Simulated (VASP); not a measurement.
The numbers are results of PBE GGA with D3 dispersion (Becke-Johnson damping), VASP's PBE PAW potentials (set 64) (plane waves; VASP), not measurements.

The input files of a VASP run:

INCAR:
```
ALGO=All
EDIFF=1E-6
ENCUT=520
GGA=PE
ISMEAR=0
ISPIN=2
ISYM=0
IVDW=12
LASPH=.TRUE.
LCHARG=.FALSE.
LMAXMIX=4
LORBIT=10
LREAL=.FALSE.
LWAVE=.FALSE.
MAGMOM=0
NELM=200
NUPDOWN=0
PREC=Normal
SIGMA=0.01
SYSTEM=Cd atom
```

POSCAR:
```
Cd atom
1
   12.0000000000     0.0000000000     0.0000000000
    0.0000000000    12.5000000000     0.0000000000
    0.0000000000     0.0000000000    13.0000000000
Cd
1
Direct
  0.0000000000   0.0000000000   0.0000000000
```

File KPOINTS:
```
kpoints
0
gamma
 1 1 1
```

POTCAR, in this order: Cd (PBE.64 set). Program: vasp_gam. Read from the step before: WAVECAR.

The resulting files:

### OSZICAR
```
       N       E                     dE             d eps       ncg     rms           ort
SDA:   1    -0.142618532725E-01   -0.14262E-01    0.00000E+00    10   0.954E-08   0.000E+00
SDA:   2    -0.142618830209E-01   -0.29748E-07   -0.29861E-07    10   0.903E-07  -0.231E-07
   1 F= -.14607048E-01 E0= -.14607048E-01  d E =-.707390E-23  mag=    -0.0000
```

### OUTCAR
```
------------------------ aborting loop because EDIFF is reached ----------------------------------------
 Edisp (eV)   -0.00035
  FORCE on cell =-STRESS in cart. coord.  units (eV):
  Direction    XX          YY          ZZ          XY          YZ          ZX
  --------------------------------------------------------------------------------------
  Total       0.00146    -0.00360    -0.00102     0.00000    -0.00000     0.00000
  in kB       0.00120    -0.00295    -0.00084     0.00000    -0.00000     0.00000
  external pressure =       -0.00 kB  Pullay stress =        0.00 kB
  volume of cell :     1950.00
      direct lattice vectors                 reciprocal lattice vectors
    12.000000000  0.000000000  0.000000000     0.083333333  0.000000000  0.000000000
     0.000000000 12.500000000  0.000000000     0.000000000  0.080000000  0.000000000
     0.000000000  0.000000000 13.000000000     0.000000000  0.000000000  0.076923077
 POSITION                                       TOTAL-FORCE (eV/Angst)
 -----------------------------------------------------------------------------------
      0.00000      0.00000      0.00000        -0.000011     -0.000113      0.000034
 -----------------------------------------------------------------------------------
    total drift:                               -0.000011     -0.000113      0.000034
  FREE ENERGIE OF THE ION-ELECTRON SYSTEM (eV)
  ---------------------------------------------------
  free  energy   TOTEN  =        -0.0146070476 eV

  energy  without entropy=       -0.0146070476  energy(sigma->0) =       -0.01460705

 total charge

# of ion       s       p       d       tot
------------------------------------------
    1        0.781   0.000   9.517  10.299

 magnetization (x)

# of ion       s       p       d       tot
------------------------------------------
    1       -0.000  -0.000  -0.000  -0.000
```
(Selected blocks of OUTCAR.)

File OUTCAR:
```
 val. band max:       -5.5828392499   @ k =   0.0000   0.0000   0.0000

 cond. band min:      -1.1007875144   @ k =   0.0000   0.0000   0.0000


 Fermi energy:        -5.5136149010

 spin component 1

 k-point     1 :       0.0000    0.0000    0.0000
  band No.  band energies     occupation
      1     -11.6525      1.00000
      2     -11.6525      1.00000
      3     -11.6525      1.00000
      4     -11.6525      1.00000
      5     -11.6525      1.00000
      6      -5.5828      1.00000
      7      -1.1008      0.00000
      8      -1.0973      0.00000
      9      -1.0924      0.00000
     10      -0.1553      0.00000

 Fermi energy:        -5.5136149010

 spin component 2

 k-point     1 :       0.0000    0.0000    0.0000
  band No.  band energies     occupation
      1     -11.6525      1.00000
      2     -11.6525      1.00000
      3     -11.6525      1.00000
      4     -11.6525      1.00000
      5     -11.6525      1.00000
      6      -5.5828      1.00000
      7      -1.1008      0.00000
      8      -1.0973      0.00000
      9      -1.0924      0.00000
     10      -0.1553      0.00000
```

The atom is in its closed-shell ground state, with the 4d and 5s shells full.

The cell is a free atom in a box.
